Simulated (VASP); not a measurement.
These are r2SCAN meta-GGA, VASP's PBE PAW potentials (set 64) (plane waves; VASP 6.6.1) values and carry that method's errors.

The input files of a VASP run:

POSCAR:
```
PbF2(111) slab
1.0
  4.1856063956   0.0000000000   0.0000000000
 -2.0928031978   3.6248414436   0.0000000000
  0.0000000000   0.0000000000  25.2004334620
F Pb
6 3
direct
  0.6666670000   0.3333330000   0.3397121011
  0.3333330000   0.6666670000   0.4636304592
  0.0000000000   1.0000000000   0.4012758554
  0.0000000000   0.0000000000   0.5987241446
  0.6666670000   0.3333330000   0.5363695408
  0.3333330000   0.6666670000   0.6602878989
  0.3333330000   0.6666670000   0.3656192114
  0.0000000000   0.0000000000   0.5000000000
  0.6666670000   0.3333330000   0.6343807886
```

INCAR:
```
LVHAR=.TRUE.
NELMIN=4
LDIPOL=.TRUE.
SIGMA=0.05   # width (eV)
LMIXTAU=.TRUE.
LMAXMIX=4
DIPOL=0.5 0.5 0.5
EDIFF=1E-6
LWAVE=.FALSE.
LCHARG=.FALSE.
METAGGA=R2SCAN
SYSTEM=PbF2(111) slab
NELM=100
LORBIT=11   # lm-projected
PREC=Normal
ALGO=Normal   # blocked Davidson
LASPH=.TRUE.
IDIPOL=3
ENCUT=450   # plane-wave cut-off (eV)
ISMEAR=0   # Gaussian
LREAL=.FALSE.
```

**KPOINTS**
```
Automatic mesh
0
Gamma
6 6 1
```

POTCAR, in this order: F Pb_d (PBE.64 set). Program: vasp_std. Read from the step before: WAVECAR.

The run wrote:

OSZICAR:
```
       N       E                     dE             d eps       ncg     rms          rms(c)
DAV:   1    -0.209995215995E+03   -0.21000E+03   -0.26139E-05   728   0.464E-02    0.175E-03
DAV:   2    -0.209995223793E+03   -0.77976E-05   -0.47047E-06   682   0.169E-02    0.141E-03
DAV:   3    -0.209995222889E+03    0.90368E-06   -0.50414E-07   450   0.683E-03    0.812E-04
DAV:   4    -0.209995233771E+03   -0.10883E-04   -0.52534E-07   432   0.894E-03    0.555E-04
DAV:   5    -0.209995225029E+03    0.87426E-05   -0.72110E-07   432   0.732E-03    0.610E-04
DAV:   6    -0.209995245195E+03   -0.20166E-04   -0.65444E-07   428   0.714E-03    0.488E-04
DAV:   7    -0.209995224534E+03    0.20661E-04   -0.53121E-07   428   0.615E-03    0.451E-04
DAV:   8    -0.209995228650E+03   -0.41158E-05   -0.18459E-07   420   0.368E-03    0.424E-04
DAV:   9    -0.209995227104E+03    0.15458E-05   -0.47346E-08   428   0.216E-03    0.426E-04
DAV:  10    -0.209995226809E+03    0.29487E-06   -0.68489E-08   420   0.212E-03
   1 F= -.20999523E+03 E0= -.20999523E+03  d E =-.190166E-13
```

**OUTCAR**
```
------------------------ aborting loop because EDIFF is reached ----------------------------------------
  FORCE on cell =-STRESS in cart. coord.  units (eV):
  Direction    XX          YY          ZZ          XY          YZ          ZX
  --------------------------------------------------------------------------------------
  Total       -2.5254930     -2.5254930     -1.7431199      0.0000000      0.0000000      0.0000000
  in kB      -10.5828185    -10.5828184     -7.3043645      0.0000000      0.0000000      0.0000000
  external PRESSURE =      -9.4900004 kB  Pullay stress =       0.0000000 kB
  volume of cell :      382.34
      direct lattice vectors                 reciprocal lattice vectors
     4.185606396  0.000000000  0.000000000     0.238914008  0.137937068  0.000000000
    -2.092803198  3.624841444  0.000000000     0.000000000  0.275874136  0.000000000
     0.000000000  0.000000000 25.200433462     0.000000000  0.000000000  0.039681857
 POSITION                                       TOTAL-FORCE (eV/Angst)
 -----------------------------------------------------------------------------------
      2.09281      1.20828      8.56089         0.000000     -0.000000     -0.017519
     -0.00000      2.41656     11.68369         0.000000     -0.000000      0.008782
      0.00000      0.00000     10.11233         0.000000      0.000000     -0.003244
      0.00000      0.00000     15.08811        -0.000000     -0.000000      0.003244
      2.09281      1.20828     13.51674        -0.000000      0.000000     -0.008782
     -0.00000      2.41656     16.63954         0.000000      0.000000      0.017519
     -0.00000      2.41656      9.21376        -0.000000     -0.000000      0.006787
      0.00000      0.00000     12.60022         0.000000      0.000000      0.000000
      2.09281      1.20828     15.98667        -0.000000      0.000000     -0.006787
 -----------------------------------------------------------------------------------
    total drift:                                0.000000      0.000000      0.000000
  FREE ENERGIE OF THE ION-ELECTRON SYSTEM (eV)
  ---------------------------------------------------
  free  energy   TOTEN  =      -209.9952268093 eV

  energy  without entropy=     -209.9952268093  energy(sigma->0) =     -209.99522681

 total charge

# of ion       s       p       d       tot
------------------------------------------
    1        1.758   4.355   0.000   6.112
    2        1.759   4.358   0.000   6.116
    3        1.758   4.363   0.000   6.121
    4        1.758   4.363   0.000   6.121
    5        1.759   4.358   0.000   6.116
    6        1.758   4.355   0.000   6.112
    7        1.532   0.276   9.860  11.668
    8        1.552   0.265   9.862  11.678
    9        1.532   0.276   9.860  11.668
--------------------------------------------------
tot         15.165  26.969  29.582  71.715
```
(Selected blocks of OUTCAR.)

OUTCAR:
```
 val. band max:       -3.2990330614   @ k =   0.3333   0.3333   0.0000

 cond. band min:       1.3777753438   @ k =   0.5000  -0.0000   0.0000


 Fermi energy:        -3.0449263099

 k-point     1 :       0.0000    0.0000    0.0000
  band No.  band energies     occupation
      1     -26.1325      2.00000
      2     -25.9027      2.00000
      3     -25.5603      2.00000
      4     -25.5124      2.00000
      5     -24.9365      2.00000
      6     -24.9322      2.00000
      7     -18.5596      2.00000
      8     -18.5595      2.00000
      9     -18.4765      2.00000
     10     -18.4765      2.00000
     11     -18.4523      2.00000
     12     -18.3108      2.00000
     13     -18.3108      2.00000
     14     -18.3072      2.00000
     15     -18.3072      2.00000
     16     -18.2904      2.00000
     17     -18.2845      2.00000
     18     -18.2845      2.00000
     19     -18.2841      2.00000
     20     -18.2841      2.00000
     21     -18.2517      2.00000
     22      -9.5362      2.00000
     23      -8.6423      2.00000
     24      -8.0906      2.00000
     25      -6.6921      2.00000
     26      -6.5255      2.00000
     27      -6.5254      2.00000
     28      -6.4791      2.00000
     29      -6.4257      2.00000
     30      -6.4256      2.00000
     31      -5.7884      2.00000
     32      -5.7883      2.00000
     33      -5.7323      2.00000
     34      -5.7322      2.00000
     35      -5.5025      2.00000
     36      -5.5025      2.00000
     37      -5.4971      2.00000
     38      -5.4971      2.00000
     39      -5.2695      2.00000
     40      -5.0690      2.00000
     41      -4.9667      2.00000
     42      -3.9358      2.00000
     43       1.5663      0.00000
     44       1.6884      0.00000
     45       2.8058      0.00000
     46       3.5003      0.00000
     47       3.8161      0.00000
     48       3.8162      0.00000
     49       3.9429      0.00000
     50       4.3874      0.00000

...
```

At this cut-off the stress carries a Pulay error, which pulls relaxed volumes low. Unless said otherwise, spin-orbit coupling is left out, though it shifts the bands of the heavy elements here.

The cell is a thin slab with vacuum, built from PbF2 (fluorite, the β form): (111) face.
